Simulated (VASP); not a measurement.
# Cu/graphene/Cu: a layered stack, part 3 of 3

Wanted: work functions of both faces and the states inside the barrier.

VASP 6.6.1; PBE; plane waves and PAW (Cu, C).

So far. Step 3 (Going on with the relaxation): The run ended after 43 ionic steps, 0.018 eV below its first step, once the forces on the free atoms met EDIFFG = -0.03.

## (4) Potential and states of the slab

A static run writes the electrostatic potential without exchange and correlation (LVHAR), which is flat in the vacuum and gives the level to count from. The dipole correction cancels the field that unlike faces would set up across the vacuum.

INCAR

```
SYSTEM = Cu4C3
PREC = Normal
ENCUT = 400
EDIFF = 1E-06
NELM = 120
ISMEAR = -1
SIGMA = 0.1
LREAL = Auto
ALGO = Fast
GGA = PE
NBANDS = 88
LASPH = .TRUE.
LORBIT = 11
LWAVE = .FALSE.
LCHARG = .TRUE.
IDIPOL = 3
LDIPOL = .TRUE.
DIPOL = 0.5 0.5 0.5
LVHAR = .TRUE.
LVACPOTAV = .TRUE.
LELF = .TRUE.
NEDOS = 1500
```

POSCAR

```
Cu4C3
1.0
    2.4600000000      0.0000000000      0.0000000000
   -1.2300000000      2.1304224933      0.0000000000
    0.0000000000      0.0000000000     41.4409283929
Cu C
8 6
Direct
    0.0000000000      0.0000000000      0.1777133270
    0.3333333300      0.6666666700      0.2294567361
    0.6666666700      0.3333333300      0.2808976032
    0.0000000000      0.0000000000      0.3325246989
    0.0000000000      0.0000000000      0.6678232991
    0.3333333300      0.6666666700      0.7194815867
    0.6666666700      0.3333333300      0.7709412672
    0.0000000000      0.0000000000      0.8226859357
    0.0000000000      0.0000000000      0.4157552919
    0.3333333300      0.6666666700      0.4157540777
    0.0000000000      0.0000000000      0.4994673262
    0.6666666700      0.3333333300      0.4994938507
    0.0000000000      0.0000000000      0.5839984172
    0.3333333300      0.6666666700      0.5840065820
```

KPOINTS

```
Automatic mesh
0
Gamma
12 12 1
0 0 0
```

Potentials, in the order of the species: Cu and C (PBE family, release 64).

Command:

```
mpirun -np 4 vasp_std
```

Output:

```text
[banner, memory and clock lines left out]
running    4 mpi-ranks, on    1 nodes
 distrk:  each k-point on    4 cores,    1 groups
 distr:  one band on    1 cores,    4 groups

 POSCAR found type information on POSCAR CuC
 POSCAR found :  2 types and      14 ions
 LDA part: xc-table for (Slater+PW92), standard interpolation
 POSCAR, INCAR and KPOINTS ok, starting setup
 FFT: planning ... GRIDC
 FFT: planning ... GRID_SOFT
 FFT: planning ... GRID
 WAVECAR not read
 entering main loop
       N       E                     dE             d eps       ncg     rms          rms(c)
DAV:   1     0.112172114889E+04    0.11217E+04   -0.38642E+04  3496   0.149E+03
DAV:   2     0.125542316404E+03   -0.99618E+03   -0.89336E+03  3400   0.375E+02
DAV:   3    -0.777654788167E+02   -0.20331E+03   -0.18409E+03  3768   0.190E+02
DAV:   4    -0.970915720680E+02   -0.19326E+02   -0.18454E+02  4584   0.665E+01
DAV:   5    -0.976115446120E+02   -0.51997E+00   -0.51738E+00  4960   0.114E+01    0.306E+01
RMM:   6    -0.372851426667E+03   -0.27524E+03   -0.12623E+02  4529   0.823E+01    0.527E+01
RMM:   7    -0.265499559239E+03    0.10735E+03   -0.33126E+01  4751   0.283E+01    0.115E+02
RMM:   8    -0.205805097090E+03    0.59694E+02   -0.88452E+00  4582   0.150E+01    0.107E+02
RMM:   9    -0.439306006461E+03   -0.23350E+03   -0.13604E+01  5156   0.118E+01    0.138E+02
RMM:  10    -0.169480353107E+03    0.26983E+03   -0.32001E+00  4505   0.968E+00    0.819E+01
RMM:  11    -0.141624321383E+03    0.27856E+02   -0.84910E+00  4901   0.146E+01    0.778E+01
RMM:  12    -0.991100389402E+02    0.42514E+02   -0.93343E+00  4676   0.176E+01    0.317E+01
RMM:  13    -0.938907805477E+02    0.52193E+01   -0.14377E+00  4499   0.702E+00    0.183E+01
RMM:  14    -0.917984293135E+02    0.20924E+01   -0.11312E+00  4365   0.647E+00    0.150E+01
RMM:  15    -0.894763052425E+02    0.23221E+01   -0.73981E-01  4402   0.501E+00    0.127E+01
RMM:  16    -0.871301270130E+02    0.23462E+01   -0.31828E+00  4987   0.916E+00    0.852E+00
RMM:  17    -0.940258586703E+02   -0.68957E+01   -0.61987E-01  4477   0.396E+00    0.195E+01
RMM:  18    -0.864914491956E+02    0.75344E+01   -0.29179E-01  4473   0.338E+00    0.749E+00
RMM:  19    -0.850090112185E+02    0.14824E+01   -0.13318E-01  4263   0.206E+00    0.617E+00
RMM:  20    -0.846448174564E+02    0.36419E+00   -0.12509E-01  4430   0.184E+00    0.550E+00
RMM:  21    -0.843739197362E+02    0.27090E+00   -0.90506E-02  4427   0.130E+00    0.509E+00
RMM:  22    -0.839997148498E+02    0.37420E+00   -0.46891E-02  4326   0.887E-01    0.421E+00
RMM:  23    -0.837362116743E+02    0.26350E+00   -0.44493E-02  4454   0.933E-01    0.349E+00
RMM:  24    -0.836042558547E+02    0.13196E+00   -0.29028E-02  4438   0.774E-01    0.302E+00
RMM:  25    -0.833828204642E+02    0.22144E+00   -0.66229E-02  4917   0.107E+00    0.195E+00
RMM:  26    -0.832944571112E+02    0.88363E-01   -0.15843E-02  4409   0.552E-01    0.142E+00
RMM:  27    -0.832497140070E+02    0.44743E-01   -0.80083E-03  4486   0.329E-01    0.104E+00
RMM:  28    -0.832247938309E+02    0.24920E-01   -0.10885E-02  4672   0.416E-01    0.752E-01
RMM:  29    -0.832227184838E+02    0.20753E-02   -0.11197E-03  4396   0.154E-01    0.721E-01
RMM:  30    -0.832116718765E+02    0.11047E-01   -0.24197E-03  4447   0.246E-01    0.520E-01
[...]
RMM:  38    -0.832072859791E+02    0.93792E-04   -0.43675E-05  4331   0.314E-02    0.148E-01
RMM:  39    -0.832071733631E+02    0.11262E-03   -0.22691E-05  4257   0.188E-02    0.131E-01
RMM:  40    -0.832071092804E+02    0.64083E-04   -0.70951E-06  3956   0.106E-02    0.121E-01
RMM:  41    -0.832070065947E+02    0.10269E-03   -0.11445E-05  4310   0.183E-02    0.995E-02
RMM:  42    -0.832069272686E+02    0.79326E-04   -0.86928E-06  4106   0.131E-02    0.823E-02
RMM:  43    -0.832068252869E+02    0.10198E-03   -0.12595E-05  4318   0.172E-02    0.571E-02
RMM:  44    -0.832067914400E+02    0.33847E-04   -0.31999E-06  3707   0.879E-03    0.459E-02
RMM:  45    -0.832067410461E+02    0.50394E-04   -0.97859E-06  4178   0.145E-02    0.231E-02
RMM:  46    -0.832067300532E+02    0.10993E-04   -0.24464E-06  3302   0.775E-03    0.142E-02
RMM:  47    -0.832067256329E+02    0.44204E-05   -0.14069E-06  2975   0.417E-03    0.755E-03
RMM:  48    -0.832067243488E+02    0.12841E-05   -0.48700E-07  2881   0.389E-03    0.392E-03
RMM:  49    -0.832067246559E+02   -0.30710E-06   -0.17961E-07  2788   0.296E-03
|                                                                             |
|           W    W    AA    RRRRR   N    N  II  N    N   GGGG   !!!           |
|           W    W   A  A   R    R  NN   N  II  NN   N  G    G  !!!           |
|           W    W  A    A  R    R  N N  N  II  N N  N  G       !!!           |
|           W WW W  AAAAAA  RRRRR   N  N N  II  N  N N  G  GGG   !            |
|           WW  WW  A    A  R   R   N   NN  II  N   NN  G    G                |
|           W    W  A    A  R    R  N    N  II  N    N   GGGG   !!!           |
|                                                                             |
|     Did not find any points to average over, which means that no vacuum     |
|     field-free region was found. Please increase the size of  your cell     |
|     in the dimension of the dipole correction to obtain accurate            |
|     workfunction values.                                                    |
|                                                                             |

   1 F= -.83206725E+02 E0= -.83156441E+02  d E =-.100567E+00
```

Elapsed: 2.1 min, on 4 MPI ranks of AMD EPYC 7R43, shared host; peak memory 0.48 GiB.

Parts of OUTCAR (step 4):

```text
The static configuration has the point symmetry C_3v.

 Found     19 irreducible k-points:

   k-points           NKPTS =     19   k-points in BZ     NKDIM =     19   number of bands    NBANDS=     88

   NELECT =     112.0000    total number of electrons

 dipolmoment           0.000000      0.000000      0.000053 electrons x Angstroem

 E-fermi :   2.9551

 k-point     1 :       0.0000    0.0000    0.0000
  band No.  band energies     occupation
    ...
     58       1.2071      2.00000
     59       1.4857      2.00000
     60       1.4946      2.00000
     61       2.3153      1.99667
     62       2.3281      1.99622
     63       7.1359      0.00000
     64       7.2774      0.00000
     65       7.6229      0.00000
     66       8.2748      0.00000
     67       8.3990      0.00000
    ...

 k-point     2 :       0.0833   -0.0000    0.0000
  band No.  band energies     occupation
    ...
     58       1.2060      2.00000
     59       1.9667      1.99990
     60       1.9735      1.99989
     61       2.9398      1.07623
     62       2.9506      1.02252
     63       7.3225      0.00000
     64       7.4598      0.00000
     65       7.8264      0.00000
     66       8.4728      0.00000
     67       8.5872      0.00000
    ...

  Total        6.5595395      6.5595395      0.1059689      0.0000000     -0.0000000      0.0000000
  in kB       48.3897757     48.3897757      0.7817335      0.0000000     -0.0000000      0.0000000
  external PRESSURE =      32.5204283 kB  Pullay stress =       0.0000000 kB

 POSITION                                       TOTAL-FORCE (eV/Angst)
 -----------------------------------------------------------------------------------
      0.00000      0.00000      7.36461        -0.000000      0.000000     -0.027660
     -0.00000      1.42028      9.50890        -0.000000      0.000000     -0.016471
      1.23000      0.71014     11.64066        -0.000000      0.000000     -0.000477
      0.00000      0.00000     13.78013        -0.000000      0.000000     -0.009765
      0.00000      0.00000     27.67522        -0.000000      0.000000      0.018998
     -0.00000      1.42028     29.81598        -0.000000      0.000000     -0.001736
      1.23000      0.71014     31.94852        -0.000000      0.000000      0.015496
      0.00000      0.00000     34.09287        -0.000000      0.000000      0.031771
      0.00000      0.00000     17.22929         0.000000     -0.000000     -0.007427
     -0.00000      1.42028     17.22923         0.000000      0.000000     -0.009949
      0.00000      0.00000     20.69839        -0.000000      0.000000      0.017990
      1.23000      0.71014     20.69949        -0.000000      0.000000     -0.017709
      0.00000      0.00000     24.20144         0.000000      0.000000      0.005560
     -0.00000      1.42028     24.20177        -0.000000      0.000000      0.001379
 -----------------------------------------------------------------------------------
    total drift:                                0.000006      0.000005     -0.011065

  FREE ENERGIE OF THE ION-ELECTRON SYSTEM (eV)
  ---------------------------------------------------
  free  energy   TOTEN  =       -83.2067246559 eV

  energy  without entropy=      -83.1061578961  energy(sigma->0) =      -83.15644128

 vacuum level on the upper side and lower side of the slab         7.818         7.813

[... 7 parts as in an earlier step ...]

[... 6 further parts left out ...]
```

Numbers from this step:

```yaml
electronic_cycles: 49
dos_at_the_fermi_level: 3.202 states/eV/cell
dipole_moment: 0, 0, 5.30e-5 e·Å
vacuum_levels: 7.840, 7.839 eV
work_functions_of_the_upper_and_lower_face: 4.885, 4.884 eV
```

The density of states has structure finer than the step of the table below, so its rows give means over 1 eV, whole bins alone (the curve runs from -12.0 to 7.95 eV). Peaks (eV: height): total -3.0: 30.6, -1.9: 34.2, 6.6: 6.66; Cu s -6.6: 0.841, -5.6: 1.05, -5.1: 1.04, 6.6: 0.866; Cu p 2.6: 1.45, 3.8: 1.04, 6.6: 1.27, 7.6: 0.961; Cu d -1.9: 32.3; C s -10.6: 0.556, -9.6: 0.546, -8.5: 0.313, -6.5: 0.240.

Means over bins of 0.077 eV. Table of density of states by energy, zero at the Fermi level; means over each step; values in states/eV/cell:

```csv
energy (eV),total,Cu s,Cu p,Cu d,C s,C p
-11,0.970,0,0,0,0.303,0.401
-10,1.13,0.00751,2.0e-4,0,0.235,0.571
-9,1.29,0.221,0.0168,0.00144,0.171,0.489
-8,2.54,0.393,0.0631,0.0175,0.196,1.04
-7,3.42,0.502,0.136,0.0837,0.107,1.42
-6,4.66,0.696,0.247,0.547,0.0762,1.61
-5,10.1,0.891,0.444,5.31,0.0508,1.27
-4,17.7,0.253,0.574,13.7,0.0115,1.03
-3,27.5,0.227,0.689,23.4,0.00217,0.813
-2,28.9,0.182,0.302,26.6,0.00103,0.500
-1,4.63,0.280,0.322,3.19,7.3e-4,0.191
0,2.75,0.296,0.550,1.07,0.00120,0.0877
1,2.87,0.236,0.610,0.681,0.00139,0.328
2,3.47,0.226,0.788,0.633,0.00137,0.506
3,2.38,0.111,0.565,0.345,8.8e-4,0.430
4,2.49,0.0919,0.600,0.370,0.00228,0.384
5,2.85,0.396,0.374,0.468,0.0128,0.259
6,3.91,0.576,0.470,0.526,0.0156,0.406
7,4.69,0.462,0.799,0.589,0.0941,0.253
```

The planar average of the electrostatic potential oscillates, so the rows of the table below give means over windows of 1 Å about each position, cut where the curve ends. Its maxima inside the range that stand out by 2 % of the span (Å: eV): 8.4: 0.311, 10.6: 0.280, 12.7: 0.329, 15.6: 3.91, 18.9: 3.88, 22.5: 3.90, 25.9: 3.93, 28.7: 0.318, 30.9: 0.291, 33.1: 0.343. Its minima: 7.4: -16.6, 9.5: -16.7, 11.6: -16.8, 13.8: -16.6, 17.2: -21.1, 20.6: -21.1, 24.3: -21.1, 27.6: -16.6, 29.8: -16.8, 32.0: -16.8, 34.1: -16.5.

Zero at the Fermi level. The planar average of the electrostatic potential by height; means over each step:

| height (Å) | planar average of the electrostatic potential (eV) |
| --- | --- |
| 0 | 4.88 |
| 1 | 4.88 |
| 2 | 4.88 |
| 3 | 4.88 |
| 4 | 4.87 |
| 5 | 4.75 |
| 6 | 3.13 |
| 7 | -10.8 |
| 8 | -6.54 |
| 9 | -8.78 |
| 10 | -9.07 |
| 11 | -6.59 |
| 12 | -11.2 |
| 13 | -4.45 |
| 14 | -12.7 |
| 15 | 2.05 |
| 16 | 2.54 |
| 17 | -15.8 |
| 18 | -3.84 |
| 19 | 3.64 |
| 20 | -5.47 |
| 21 | -14.4 |
| 22 | 2.85 |
| 23 | 2.31 |
| 24 | -16.3 |
| 25 | -3.18 |
| 26 | 3.60 |
| 27 | -5.32 |
| 28 | -11.5 |
| 29 | -4.08 |
| 30 | -13.3 |
| 31 | -2.95 |
| 32 | -14.0 |
| 33 | -2.50 |
| 34 | -13.7 |
| 35 | -1.37 |
| 36 | 4.44 |
| 37 | 4.85 |
| 38 | 4.88 |
| 39 | 4.89 |
| 40 | 4.89 |
| 41 | 4.89 |

Density of states in the PAW spheres, an atom over height of the layer and energy from the Fermi level.

Ten even steps from '_' (0.01 states/eV) to '@' (4.33 states/eV), each cell a mean:
```
______________________
______________________
______________________
______________________
........______........
++====++______++====++
@@####@@______@@####@@
%%****%%______%%****%%
##****##______##****##
##****##______##****##
++****++______++****++
--====--______--====--
::====::______::====::
..----::______::----..
__::::..______..::::__
__....__________....__
______________________
______________________
______________________
______________________
______________________
______________________
```
Columns: height of the layer (Å) from 7.4 to 34.1 (not evenly spaced); rows upwards: energy from the Fermi level (eV) from -7.9 to 0.5.

Valence density in the ca plane at fractional y = 0.000, with atoms of Cu and C within 0.2 Å of it. It is the smooth field of the valence electrons, not physical close to the nuclei.

Values in units of 1e0 e/Å³, 5 rows by 16 columns, each cell a mean:
```
0.2 0.1 1.2 0.8 0.1 0.4 1.5 0.2 0.1 5.2 2.9 0.3 0.3 0.2 0.3 1.3
0.2 0.1 0.8 0.5 0.0 0.3 1.0 0.2 0.1 0.7 0.5 0.4 0.5 0.4 0.5 0.3
0.1 0.1 0.6 0.4 0.0 0.2 0.7 0.1 0.1 0.3 0.3 0.6 0.7 0.5 0.8 0.2
0.2 0.1 1.0 0.6 0.0 0.3 1.2 0.2 0.1 1.7 1.0 0.3 0.3 0.3 0.4 0.6
0.2 0.1 1.2 0.9 0.1 0.5 1.5 0.2 0.1 7.6 4.3 0.2 0.2 0.2 0.3 1.9
```
Columns run along c (16.0 Å, from fractional 0.43 to 0.82 of the cell), rows up along a (2.5 Å). Atoms in or near the plane, at fractional coordinates: Cu at (0.67, 0.00), C at (0.50, 0.00), C at (0.58, 0.00).

Electrostatic potential energy in the ca plane at fractional y = 0.000, with atoms of Cu and C within 0.2 Å of it. With pseudopotentials it is smooth inside the atoms' cores, unlike the true potential.

Ten even steps from '0' (-42 eV) to '9' (7 eV), each cell a mean:
```
89999831149999971216999983002699999999999962
89999973479999985358999985224899888999888984
99999987789999998779999998667998557997557998
99999987789999998779999999889997446886447999
99999987789999998779999999878997547897457998
99999975689999997568999996435898778998778986
89999841159999982127999984002799889999889972
79999824338999970616999972001699999999999961
```
Columns run along c (16.0 Å, from fractional 0.43 to 0.82 of the cell; values clipped at the 3rd and 97th percentile), rows up along a (2.5 Å). Atoms in or near the plane, at fractional coordinates: Cu at (0.67, 0.00), C at (0.50, 0.00), C at (0.58, 0.00).

ELF in the ca plane at fractional y = 0.000, with atoms of Cu and C within 0.2 Å of it. It is the smooth field of the valence electrons, not physical close to the nuclei.

Values, 5 rows by 16 columns, each cell a mean:
```
0.49 0.14 0.59 0.57 0.17 0.43 0.53 0.46 0.08 0.10 0.11 0.24 0.23 0.24 0.24 0.20
0.40 0.08 0.61 0.65 0.12 0.33 0.73 0.37 0.09 0.20 0.20 0.21 0.20 0.22 0.20 0.21
0.33 0.07 0.50 0.53 0.09 0.26 0.59 0.31 0.11 0.25 0.23 0.20 0.19 0.21 0.19 0.22
0.45 0.11 0.67 0.69 0.14 0.40 0.75 0.41 0.08 0.16 0.17 0.21 0.21 0.22 0.21 0.21
0.50 0.14 0.47 0.44 0.19 0.43 0.30 0.48 0.10 0.08 0.09 0.26 0.27 0.25 0.28 0.20
```
Columns run along c (16.0 Å, from fractional 0.43 to 0.82 of the cell), rows up along a (2.5 Å). Atoms in or near the plane, at fractional coordinates: Cu at (0.67, 0.00), C at (0.50, 0.00), C at (0.58, 0.00).

The map of layer states is cut here 0.5 eV above the Fermi level, so it leaves out the states above that.

The vacuum level lies 4.89 eV above the Fermi level at the upper face; both faces agree, as the slab has next to no dipole.

The program found no field-free point at its default tolerance, and its printed vacuum level lies off the flat part of the planar average, by -0.02 eV at the upper face; the levels here are read from the flat part.

On this mesh the fine structure of the density of states is sampling noise, and high empty states may be cut by the number of bands.

## (5) Putting the energies together

This step: slab, PBE; plane waves and PAW (VASP 6.6.1).

Derived from the runs above.

## (6) Outcome

```
work function of the clean slab : 4.89 eV
work function of the lower face : 4.88 eV
```

**Reading.** The work function is 4.89 eV at both faces. At the Fermi level the layers hold between 0.016 and 0.29 states/eV an atom; the least lies at a height of 20.7 Å. The atom that ends on top (Cu) moved outwards by 0.65 Å, counted from the mean of all atoms. The cell in the plane was kept as given and was not relaxed here.

[Lines on the potential files, build, host, timing and source positions are cut from VASP's logs without a mark.]

[Logs are printed without paths, hosts, clocks, repeated set-up lines and the standing remarks that a program may print on its own settings, such as how far it seeks lower states.]

[Hosts, paths, dates, database ids (printed as entryN), source tags and the programs' standing remarks are cut or masked in the printed files.]

[Runs that stopped without an error message from VASP are left out.]

[In band tables of VASP the shares of atoms and orbitals are scaled to a sum of 1 inside the atoms' spheres.]
